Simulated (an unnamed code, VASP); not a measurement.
# AlAs in two plane-wave programs

Wanted: the spread between two codes on one cell, functional and k mesh. The cell is taken from a series of runs on this material, whose earlier steps may have relaxed, scaled, displaced or heated it; both programs get it as it stands.

Calculated with the unnamed code; plane waves, with VASP 6.6.1 beside it; PBEsol.

## 1. Set-up

The cell holds 2 atoms: 1 Al and 1 As. Its edges and angles: a = 4.187 Å, b = 4.067 Å, c = 24.700 Å, α = 90.0°, β = 90.0°, γ = 121.0°. Vacuum lies along c.

As a file:

```
Al As
1.0
     4.18748    0.00000    0.00000
    -2.09374    3.48698    0.00000
     0.00000    0.00000   24.70000
Al As
1 1
Direct
  0.33115 0.66230 0.41166
  0.66885 0.33770 0.39805
```

## 2. VASP: zone-centre phonons, PBEsol, pair 1

Second derivatives magnify differences that forces hide, and they need a tight electronic threshold.

Lines of VASP's logs that name or quote its potential files are left out.

INCAR

```
SYSTEM = AlAs
PREC = Accurate
ENCUT = 500
EDIFF = 1E-08
NELM = 120
ISMEAR = 0
SIGMA = 0.01
LREAL = .FALSE.
ALGO = Normal
GGA = PS
NBANDS = 10
LORBIT = 11
LWAVE = .FALSE.
LCHARG = .FALSE.
ISIF = 2
IBRION = 8
LASPH = .TRUE.
GGA_COMPAT = .FALSE.
EFERMI = MIDGAP
NELMDL = -8
KPAR = 2
```

POSCAR

```
AlAs
1.0
    4.1874752634      0.0000000000      0.0000000000
   -2.0937376317      3.4869807268      0.0000000000
    0.0000000000      0.0000000000     24.7000000000
Al As
1 1
Direct
    0.3311476747      0.6622953494      0.4116616293
    0.6688523253      0.3377046506      0.3980549699
```

KPOINTS

```
Automatic mesh
0
Gamma
9 9 1
0 0 0
```

Potentials, in the order of the species: Al and As (PBE family, release 64).

The run is started by

```
$ mpirun -np 2 vasp_std
```

Numbers of over 12 decimals in the logs are rounded to 6 here.

Log:

```text
[banner, memory and clock lines left out]
running    2 mpi-ranks, on    1 nodes
 distrk:  each k-point on    1 cores,    2 groups
 distr:  one band on    1 cores,    1 groups

 POSCAR found type information on POSCAR AlAs
 POSCAR found :  2 types and       2 ions
|                                                                             |
|               ----> ADVICE to this user running VASP <----                  |
|                                                                             |
|     You enforced a specific xc type in the INCAR file but a different       |
|     [... a line on the potential file left out ...]
|     I HOPE YOU KNOW WHAT YOU ARE DOING!                                     |
|                                                                             |

 LDA part: xc-table for (Slater+PW92), standard interpolation
 POSCAR, INCAR and KPOINTS ok, starting setup
 FFT: planning ... GRIDC
 FFT: planning ... GRID_SOFT
 FFT: planning ... GRID
 WAVECAR not read
 entering main loop
       N       E                     dE             d eps       ncg     rms          rms(c)
DAV:   1     0.402124524709E+02    0.40212E+02   -0.20053E+03   500   0.458E+02
DAV:   2    -0.455690793221E+01   -0.44769E+02   -0.41147E+02   750   0.737E+01
DAV:   3    -0.924502845276E+01   -0.46881E+01   -0.46810E+01   642   0.312E+01
DAV:   4    -0.937365345621E+01   -0.12863E+00   -0.12860E+00   796   0.623E+00
DAV:   5    -0.937449987209E+01   -0.84642E-03   -0.84640E-03   762   0.455E-01
DAV:   6    -0.937450791158E+01   -0.80395E-05   -0.80394E-05   774   0.502E-02
DAV:   7    -0.937450807567E+01   -0.16409E-06   -0.16406E-06   762   0.642E-03
DAV:   8    -0.937450807897E+01   -0.33002E-08   -0.32210E-08   794   0.851E-04    0.344E+00
DAV:   9    -0.895363742003E+01    0.42087E+00   -0.10073E+00   614   0.328E+00    0.183E+00
DAV:  10    -0.888331104823E+01    0.70326E-01   -0.30660E-01   738   0.199E+00    0.729E-01
DAV:  11    -0.887549700199E+01    0.78140E-02   -0.28435E-02   744   0.745E-01    0.154E-01
DAV:  12    -0.887510011360E+01    0.39689E-03   -0.27036E-03   798   0.236E-01    0.870E-02
DAV:  13    -0.887490816915E+01    0.19194E-03   -0.52908E-04   724   0.101E-01    0.372E-02
DAV:  14    -0.887468025408E+01    0.22792E-03   -0.53313E-04   732   0.899E-02    0.247E-02
[...]
DAV:  21    -0.887620062314E+01   -0.35183E-04   -0.26565E-06   616   0.459E-03    0.384E-04
DAV:  22    -0.887620436877E+01   -0.37456E-05   -0.57344E-08   814   0.843E-04    0.197E-04
DAV:  23    -0.887620909369E+01   -0.47249E-05   -0.17215E-07   640   0.114E-03    0.177E-04
DAV:  24    -0.887620933143E+01   -0.23774E-06   -0.15112E-09   816   0.165E-04    0.657E-05
DAV:  25    -0.887620963115E+01   -0.29972E-06   -0.59777E-09   602   0.222E-04    0.568E-05
DAV:  26    -0.887620967677E+01   -0.45614E-07   -0.75616E-12   782   0.561E-05    0.169E-05
DAV:  27    -0.887620971297E+01   -0.36198E-07   -0.37415E-10   634   0.642E-05    0.170E-05
DAV:  28    -0.887620971980E+01   -0.68376E-08    0.23870E-10   788   0.245E-05
   1 F= -.88762097E+01 E0= -.88762097E+01  d E =0.000000E+00
 Linear response reoptimize wavefunctions to high precision
DAV:   1    -0.887620972429E+01   -0.44905E-08    0.26843E-10   646   0.176E-05
DAV:   2    -0.887620972428E+01    0.95497E-11    0.32368E-10   778   0.164E-06
 Linear response DOF=           6
 Linear response progress:
  Degree of freedom:   1/  6
       N       E                     dE             d eps       ncg     rms          rms(c)
RMM:   1    -0.745235223671E-02   -0.74524E-02    0.10254E-02  2046   0.576E-01
RMM:   2    -0.668292756756E-02    0.76942E-03   -0.63939E-04  1387   0.150E-01    0.549E-02
RMM:   3    -0.662298204154E-02    0.59946E-04   -0.51894E-05  1306   0.423E-02    0.325E-02
RMM:   4    -0.659886991086E-02    0.24112E-04   -0.27141E-05  1428   0.296E-02    0.436E-03
RMM:   5    -0.658973591084E-02    0.91340E-05   -0.12885E-06  1499   0.648E-03    0.155E-03
RMM:   6    -0.658467132650E-02    0.50646E-05   -0.22024E-07  1533   0.234E-03    0.672E-04
RMM:   7    -0.658259499323E-02    0.20763E-05   -0.41908E-08  1580   0.935E-04    0.190E-04
RMM:   8    -0.658231380846E-02    0.28118E-06   -0.98188E-09  1610   0.344E-04    0.546E-05
RMM:   9    -0.658225366431E-02    0.60144E-07   -0.86109E-09  1514   0.163E-04    0.110E-05
RMM:  10    -0.658222405903E-02    0.29605E-07   -0.75056E-09  1705   0.749E-05    0.601E-06
RMM:  11    -0.658220967437E-02    0.14385E-07   -0.63261E-09  1564   0.523E-05    0.129E-06
RMM:  12    -0.658221027617E-02   -0.60180E-09   -0.12541E-08  1734   0.430E-05    0.123E-06
 first order change of Fermi-energy   0.22114E-03
 force on displaced ion       1 direction 1 : -11.092   0.004   0.000
 Linear response progress:
  Degree of freedom:   2/  6
       N       E                     dE             d eps       ncg     rms          rms(c)
RMM:   1    -0.724818618282E-02   -0.72482E-02    0.88846E-03  1230   0.563E-01
RMM:   2    -0.653235966909E-02    0.71583E-03   -0.65400E-04   855   0.149E-01    0.552E-02
RMM:   3    -0.646412836428E-02    0.68231E-04   -0.52969E-05   800   0.423E-02    0.329E-02
RMM:   4    -0.643025812590E-02    0.33870E-04   -0.27471E-05   874   0.300E-02    0.433E-03
RMM:   5    -0.642085968644E-02    0.93984E-05   -0.12994E-06   933   0.644E-03    0.161E-03
[...]
RMM:   3    -0.107921953481E-01    0.12268E-03   -0.46393E-05   871   0.370E-02    0.279E-02
RMM:   4    -0.106675417762E-01    0.12465E-03   -0.12848E-05   955   0.205E-02    0.815E-03
RMM:   5    -0.106123439549E-01    0.55198E-04   -0.30704E-06   984   0.938E-03    0.212E-03
RMM:   6    -0.106068950006E-01    0.54490E-05   -0.33215E-07   970   0.268E-03    0.143E-03
RMM:   7    -0.106034106296E-01    0.34844E-05   -0.44042E-07   977   0.291E-03    0.525E-04
RMM:   8    -0.106049140369E-01   -0.15034E-05   -0.65628E-08   986   0.837E-04    0.407E-04
RMM:   9    -0.106093561137E-01   -0.44421E-05   -0.25767E-07  1027   0.134E-03    0.189E-04
RMM:  10    -0.106100127526E-01   -0.65664E-06   -0.47331E-08  1051   0.554E-04    0.125E-04
RMM:  11    -0.106104807180E-01   -0.46797E-06   -0.94235E-08  1032   0.713E-04    0.596E-05
RMM:  12    -0.106105571906E-01   -0.76473E-07   -0.23348E-08  1075   0.338E-04    0.385E-05
RMM:  13    -0.106105401702E-01    0.17020E-07   -0.10857E-08  1075   0.207E-04    0.229E-05
RMM:  14    -0.106105165782E-01    0.23592E-07   -0.61779E-09  1060   0.132E-04    0.906E-06
RMM:  15    -0.106104823095E-01    0.34269E-07   -0.45436E-09  1068   0.716E-05    0.444E-06
RMM:  16    -0.106105020835E-01   -0.19774E-07   -0.42664E-09  1062   0.451E-05    0.329E-06
RMM:  17    -0.106105121141E-01   -0.10031E-07   -0.45245E-09  1053   0.477E-05    0.164E-06
RMM:  18    -0.106105120887E-01    0.25375E-10   -0.76908E-09   996   0.309E-05    0.125E-06
 first order change of Fermi-energy   0.48128E+00
 force on displaced ion       1 direction 3 :   0.000   0.095  -0.715
 Linear response progress:
  Degree of freedom:   4/  6
       N       E                     dE             d eps       ncg     rms          rms(c)
RMM:   1    -0.454740753391E-01   -0.45474E-01    0.10227E-01  1905   0.117E+00
RMM:   2    -0.458221620830E-01   -0.34809E-03   -0.14773E-03  1439   0.236E-01    0.958E-02
RMM:   3    -0.459516701438E-01   -0.12951E-03   -0.23502E-04  1311   0.715E-02    0.524E-02
RMM:   4    -0.463249971850E-01   -0.37333E-03   -0.16530E-04  1432   0.543E-02    0.782E-03
RMM:   5    -0.463138611676E-01    0.11136E-04   -0.65169E-06  1441   0.136E-02    0.296E-03
RMM:   6    -0.463073159331E-01    0.65452E-05   -0.22109E-07  1636   0.277E-03    0.171E-03
RMM:   7    -0.463090095202E-01   -0.16936E-05   -0.88962E-08  1471   0.136E-03    0.339E-04
RMM:   8    -0.463116090967E-01   -0.25996E-05   -0.51026E-08  1576   0.618E-04    0.764E-05
RMM:   9    -0.463117296457E-01   -0.12055E-06   -0.41053E-08  1540   0.311E-04    0.390E-05
RMM:  10    -0.463119401684E-01   -0.21052E-06   -0.40717E-08  1712   0.134E-04    0.111E-05
RMM:  11    -0.463119782832E-01   -0.38115E-07   -0.39939E-08  1630   0.977E-05    0.482E-06
RMM:  12    -0.463119446052E-01    0.33678E-07   -0.43884E-08  1688   0.873E-05    0.188E-06
RMM:  13    -0.463119466166E-01   -0.20114E-08   -0.46435E-08  1651   0.841E-05    0.468E-07
 first order change of Fermi-energy  -0.34887E-03
 force on displaced ion       2 direction 1 : -11.094   0.009  -0.000
 Linear response progress:
  Degree of freedom:   5/  6
       N       E                     dE             d eps       ncg     rms          rms(c)
RMM:   1    -0.448720416181E-01   -0.44872E-01    0.99229E-02  1162   0.116E+00
RMM:   2    -0.453668171568E-01   -0.49478E-03   -0.14722E-03   886   0.234E-01    0.920E-02
RMM:   3    -0.455095124605E-01   -0.14270E-03   -0.20016E-04   823   0.679E-02    0.510E-02
RMM:   4    -0.458752859638E-01   -0.36577E-03   -0.13754E-04   872   0.508E-02    0.729E-03
RMM:   5    -0.458698374288E-01    0.54485E-05   -0.52514E-06   897   0.123E-02    0.295E-03
RMM:   6    -0.458617412806E-01    0.80961E-05   -0.19730E-07   999   0.253E-03    0.158E-03
RMM:   7    -0.458635847986E-01   -0.18435E-05   -0.88381E-08   903   0.125E-03    0.309E-04
RMM:   8    -0.458659131076E-01   -0.23283E-05   -0.43896E-08   943   0.562E-04    0.786E-05
RMM:   9    -0.458659682207E-01   -0.55113E-07   -0.31504E-08   946   0.272E-04    0.437E-05
RMM:  10    -0.458662426125E-01   -0.27439E-06   -0.32101E-08   997   0.144E-04    0.212E-05
RMM:  11    -0.458662055587E-01    0.37054E-07   -0.32113E-08  1012   0.105E-04    0.953E-06
RMM:  12    -0.458662159724E-01   -0.10414E-07   -0.33583E-08  1028   0.112E-04    0.790E-06
RMM:  13    -0.458661675756E-01    0.48397E-07   -0.16191E-07  1050   0.904E-05    0.463E-06
RMM:  14    -0.458661870022E-01   -0.19427E-07   -0.11175E-08  1054   0.865E-05    0.157E-06
RMM:  15    -0.458661767993E-01    0.10203E-07    0.32776E-08  1041   0.799E-05    0.952E-07
RMM:  16    -0.458661810089E-01   -0.42096E-08    0.86922E-09  1039   0.794E-05    0.679E-07
 first order change of Fermi-energy  -0.11805E-01
 force on displaced ion       2 direction 2 :  -0.000 -11.509   0.094
 Linear response progress:
  Degree of freedom:   6/  6
       N       E                     dE             d eps       ncg     rms          rms(c)
RMM:   1    -0.629619911932E-01   -0.62962E-01    0.80653E-02   998   0.108E+00
RMM:   2    -0.630960304856E-01   -0.13404E-03   -0.73674E-04   829   0.169E-01    0.458E-02
RMM:   3    -0.631302217123E-01   -0.34191E-04   -0.12969E-04   962   0.489E-02    0.243E-02
RMM:   4    -0.632003127694E-01   -0.70091E-04   -0.49860E-05   975   0.273E-02    0.830E-03
RMM:   5    -0.631922144558E-01    0.80983E-05   -0.29435E-06   938   0.891E-03    0.208E-03
RMM:   6    -0.631902867470E-01    0.19277E-05   -0.15719E-07   976   0.200E-03    0.740E-04
RMM:   7    -0.631898589017E-01    0.42785E-06   -0.61831E-08   993   0.854E-04    0.407E-04
RMM:   8    -0.631888231245E-01    0.10358E-05   -0.14241E-07  1023   0.123E-03    0.217E-04
RMM:   9    -0.631870397251E-01    0.17834E-05   -0.86671E-08   981   0.735E-04    0.103E-04
RMM:  10    -0.631868248727E-01    0.21485E-06   -0.42450E-08  1033   0.362E-04    0.701E-05
RMM:  11    -0.631871443883E-01   -0.31952E-06   -0.56953E-08  1005   0.438E-04    0.351E-05
RMM:  12    -0.631869952682E-01    0.14912E-06   -0.28031E-08  1042   0.172E-04    0.237E-05
RMM:  13    -0.631870762693E-01   -0.81001E-07   -0.32542E-08  1041   0.206E-04    0.105E-05
RMM:  14    -0.631871187069E-01   -0.42438E-07   -0.26947E-08  1053   0.936E-05    0.740E-06
RMM:  15    -0.631871466080E-01   -0.27901E-07   -0.31308E-08  1067   0.116E-04    0.646E-06
RMM:  16    -0.631871556187E-01   -0.90107E-08   -0.27359E-08  1051   0.798E-05    0.295E-06
 first order change of Fermi-energy  -0.48112E+00
 force on displaced ion       2 direction 3 :  -0.000   0.095  -0.715
 Linear response finished
```

From OUTCAR (step 2):

```text
ion  position               nearest neighbor table
   1  0.331  0.662  0.412-   2 2.38   2 2.40   2 2.40
   2  0.669  0.338  0.398-   1 2.38   1 2.40   1 2.40

  LATTYP: Found a base centered orthorhombic cell.
 ALAT       =     4.1874752634
 B/A-ratio  =     1.6654334688
 C/A-ratio  =     5.8985423068

 Subroutine GETGRP returns: Found  2 space group operations
 (whereof  2 operations were pure point group operations)

The static configuration has the point symmetry C_1h.

 Found     25 irreducible k-points:

   k-points           NKPTS =     25   k-points in BZ     NKDIM =     25   number of bands    NBANDS=     10

   dimension x,y,z NGX =    32 NGY =   30 NGZ =  180
   dimension x,y,z NGXF=    64 NGYF=   60 NGZF=  360

   ENCUT  =  500.0 eV  36.75 Ry    6.06 a.u.   7.63  7.42 45.03*2*pi/ulx,y,z

   NELECT =       8.0000    total number of electrons

 k-points in reciprocal lattice and weights: Automatic mesh
   0.00000000  0.00000000  0.00000000       0.012
   0.11111111  0.00000000  0.00000000       0.049
   0.22222222  0.00000000  0.00000000       0.049
   0.33333333  0.00000000  0.00000000       0.049
   0.44444444  0.00000000  0.00000000       0.049
   0.00000000  0.11111111  0.00000000       0.025
   0.11111111  0.11111111  0.00000000       0.049
   0.22222222  0.11111111  0.00000000       0.049
   0.33333333  0.11111111  0.00000000       0.049
[...]
0.00000000  0.44444444  0.00000000       0.025
   0.11111111  0.44444444  0.00000000       0.025

 average (electrostatic) potential at core
       1 -84.2346       2 -57.2710

  Total       -1.7548012     -0.5791094      0.0001938      0.0000000     -0.0012086      0.0000000
  in kB       -7.7954242     -2.5726010      0.0008610      0.0000000     -0.0053690      0.0000000
  external PRESSURE =      -3.4557214 kB  Pullay stress =       0.0000000 kB

  energy-cutoff  :      500.00
  volume of cell :      360.66
      direct lattice vectors                 reciprocal lattice vectors
     4.187475263  0.000000000  0.000000000     0.238807381  0.143390526  0.000000000
    -2.093737632  3.486980727  0.000000000     0.000000000  0.286781052  0.000000000
     0.000000000  0.000000000 24.700000000     0.000000000  0.000000000  0.040485830

 POSITION                                       TOTAL-FORCE (eV/Angst)
 -----------------------------------------------------------------------------------
      0.00000      2.30941     10.16804         0.000000     -0.003489      0.008154
      2.09374      1.17757      9.83196        -0.000000      0.003489     -0.008154
 -----------------------------------------------------------------------------------
    total drift:                                0.000001      0.000098      0.000026

 Eigenvectors and eigenvalues of the dynamical matrix
 ----------------------------------------------------

   1 f  =   11.906308 THz    74.809538 2PiTHz  397.151679 cm-1    49.240510 meV
             X         Y         Z           dx          dy          dz
      0.000000  2.309411 10.168042    -0.000000    0.857375   -0.007520
      2.093738  1.177570  9.831958     0.000000   -0.514618    0.004510

   2 f  =   11.690085 THz    73.450972 2PiTHz  389.939272 cm-1    48.346286 meV
             X         Y         Z           dx          dy          dz
      0.000000  2.309411 10.168042    -0.857431   -0.000000    0.000000
      2.093738  1.177570  9.831958     0.514599    0.000000    0.000000

   3 f  =    2.967195 THz    18.643435 2PiTHz   98.974965 cm-1    12.271326 meV
             X         Y         Z           dx          dy          dz
      0.000000  2.309411 10.168042     0.000000    0.007518    0.857442
      2.093738  1.177570  9.831958     0.000000   -0.004514   -0.514506

   4 f/i=    0.000116 THz     0.000731 2PiTHz    0.003878 cm-1     0.000481 meV
             X         Y         Z           dx          dy          dz
      0.000000  2.309411 10.168042     0.000000   -0.014629    0.514318
      2.093738  1.177570  9.831958     0.000000   -0.024378    0.857128

   5 f/i=    0.000538 THz     0.003382 2PiTHz    0.017953 cm-1     0.002226 meV
             X         Y         Z           dx          dy          dz
      0.000000  2.309411 10.168042     0.514599   -0.000000   -0.000000
      2.093738  1.177570  9.831958     0.857431   -0.000000   -0.000000

   6 f/i=    0.001083 THz     0.006806 2PiTHz    0.036132 cm-1     0.004480 meV
             X         Y         Z           dx          dy          dz
      0.000000  2.309411 10.168042     0.000000    0.514429    0.014630
      2.093738  1.177570  9.831958     0.000000    0.857061    0.024377

 ELASTIC MODULI CONTR FROM IONIC RELAXATION (kBar)
 Direction    XX          YY          ZZ          XY          YZ          ZX
 --------------------------------------------------------------------------------
 XX         -42.3348     12.7245     -2.4386     -0.0000    -10.7620     -0.0000
 YY          12.7245    -63.0538     -2.9034      0.0000     14.0127      0.0000
 ZZ          -2.4386     -2.9034     -0.3637     -0.0000      0.0418     -0.0000
 XY          -0.0000      0.0000     -0.0000    -22.3618     -0.0000    -11.4476
 YZ         -10.7620     14.0127      0.0418     -0.0000     -4.6971     -0.0000
 ZX          -0.0000      0.0000     -0.0000    -11.4476     -0.0000     -5.8604
 --------------------------------------------------------------------------------
```

[end of part 1 of 3]

[Lines on the potential files, build, host, timing and source positions are cut from VASP's logs without a mark.]

[Logs are printed without paths, hosts, clocks, repeated set-up lines and the standing remarks that a program may print on its own settings, such as how far it seeks lower states.]

[Hosts, paths, dates, database ids (printed as entryN), source tags and the programs' standing remarks are cut or masked in the printed files.]

[VASP runs that did not converge can be left out without a line of their own.]
